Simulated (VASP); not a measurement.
Consider the following.

```
CeO2
1.0
    0.00000     2.68090     2.68090
    2.68090     0.00000     2.68090
    2.68090     2.68090     0.00000
Ce O
1 2
Direct
  0.00000   0.00000   0.00000
  0.25000   0.25000   0.25000
  0.75000   0.75000   0.75000
```

Level of theory: LDA (Ceperley-Alder, Perdew-Zunger), VASP's LDA PAW potentials (set 64) (plane waves; VASP 6.6.1). Settings: 600 eV cut-off, 10×10×10 Γ-centred mesh, Gaussian smearing of 0.050 eV, potentials Ce O.

Each row applies one change to this cell, which was relaxed at other settings and keeps the small stress of the first row; at a fixed cut-off the stress holds a Pulay part, so it need not integrate to ΔE exactly. Stress is in GPa, positive when the cell is compressed; gaps are those on the k-mesh, and 0.00 means metallic.

```
change                                ΔE (meV/atom)    σxx    σyy   σzz  largest shear component, with its sign (GPa)  largest force (eV/Å)  gap (eV)
------------------------------------  -------------  -----  -----  ----  --------------------------------------------  --------------------  --------
none                                            0.0   0.03   0.03  0.03                                          0.00                 0.000      1.96
atom 3 (O) moved by 0.020 Å along z             0.5  -0.01  -0.01  0.01                                          0.19                 0.157      1.95
atom 3 (O) moved by -0.020 Å along z            0.5  -0.02  -0.02  0.00                                         -0.19                 0.157      1.95
atom 3 (O) moved by 0.040 Å along z             2.1   0.04   0.04  0.12                                          0.38                 0.315      1.94
atom 3 (O) moved by -0.040 Å along z            2.1   0.05   0.05  0.12                                         -0.38                 0.315      1.94
atom 3 (O) moved by 0.070 Å along z             6.4   0.16   0.16  0.40                                          0.67                 0.553      1.93
atom 3 (O) moved by -0.070 Å along z            6.4   0.13   0.13  0.37                                         -0.67                 0.553      1.93
atom 3 (O) moved by 0.100 Å along z            13.2   0.30   0.30  0.78                                          0.99                 0.794      1.92
atom 3 (O) moved by -0.100 Å along z           13.2   0.30   0.30  0.77                                         -0.99                 0.794      1.92
atom 3 (O) moved by 0.140 Å along z            25.9   0.66   0.66  1.57                                          1.45                 1.121      1.91
atom 3 (O) moved by -0.140 Å along z           25.9   0.61   0.61  1.53                                         -1.45                 1.121      1.91
atom 3 (O) moved by 0.180 Å along z            43.1   1.11   1.11  2.60                                          1.99                 1.458      1.90
atom 3 (O) moved by -0.180 Å along z           43.1   1.12   1.12  2.61                                         -1.99                 1.458      1.90
```

Failed runs are left out, and for metals the shear rows, which the mesh's noise covers.

The compound is CeO2 in the fluorite structure. The run is not spin-polarised, so no magnetic state was tried.
